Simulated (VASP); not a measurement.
```
CELL_PARAMETERS angstrom
      0.00000     2.26742     2.26742
      2.26742     0.00000     2.26742
      2.26742     2.26742     0.00000
ATOMIC_POSITIONS crystal
  Ta 0.00000 0.00000 0.00000
  C  0.50000 0.50000 0.50000
```

These are MS2 meta-GGA, VASP's PBE PAW potentials (set 64) (plane waves; VASP) values and carry that method's errors. Settings: 520 eV cut-off, 14×14×14 Γ-centred mesh, first-order Methfessel-Paxton smearing of 0.10 eV, potentials Ta_pv C.

Task: Give the stress tensor in GPa (positive for a compressed cell).

Result: 
```
-17.78    0.00    0.00
  0.00  -17.78    0.00
  0.00    0.00  -17.78
```
The pressure is its mean diagonal, -17.78 GPa.

The compound is TaC in the rock salt structure. This cell is one point of a volume scan, at 1.06 of the reference volume. The electron count is odd and the run is not spin-polarised, which forces a metal.
